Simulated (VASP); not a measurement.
Here is a VASP 6.6.1 calculation.

The input INCAR:

```
SYSTEM = Mg3C
PREC = Accurate
ENCUT = 600
EDIFF = 1E-6
ISMEAR = 0
SIGMA = 0.1
LREAL = .FALSE.
LASPH = .TRUE.
NELM = 60
ALGO = Fast
ISIF = 3
LWAVE = .FALSE.
LCHARG = .FALSE.
GGA = PE
IBRION = 2
NSW = 100
EDIFFG = -0.01
```

Contents of KPOINTS:

```
Automatic mesh
0
G
  12 12 12
  0 0 0
```

Contents of POSCAR:

```
Mg3C
1.0
    4.4100985483      0.0000000000      0.0000000000
   -2.2050492741      3.8192573760      0.0000000000
    0.0000000000      0.0000000000      4.3009370563
Mg C
3 1
Direct
    0.0000000000      0.0000000000      0.5000000000
    0.3333333333      0.6666666667      0.0000000000
    0.6666666667      0.3333333333      0.0000000000
    0.0000000000      0.0000000000      0.0000000000
```

Potentials or basis: VASP PAW PBE potentials, release 64 (Mg, C).

Command:

```bash
$ cat potpaw_PBE.64/Mg/POTCAR potpaw_PBE.64/C/POTCAR > POTCAR
$ mpirun -np 1 vasp_std > vasp.out
```

Q: What does it give for the relaxed volume?

A: 18.26 Å³/atom.

Q: What does it give for the band gap on the k mesh?

A: None (metal or under the smearing width).

The path:
```tsv
step	energy change (eV)	largest force (eV/Å)	pressure (GPa)	volume (Å³)
1	0.0000	0.0000	0.10	72.44
2	-0.0038	0.0000	0.17	72.56
3	-0.0050	0.0000	0.26	72.66
4	-0.0053	0.0000	0.01	73.04
```

Time and hardware: the PBE cell relaxation behind this (4 atoms in its input) took 1.7 min (wall time) on one MPI rank of Intel Xeon 6975P-C (Granite Rapids). The host was shared with other jobs.
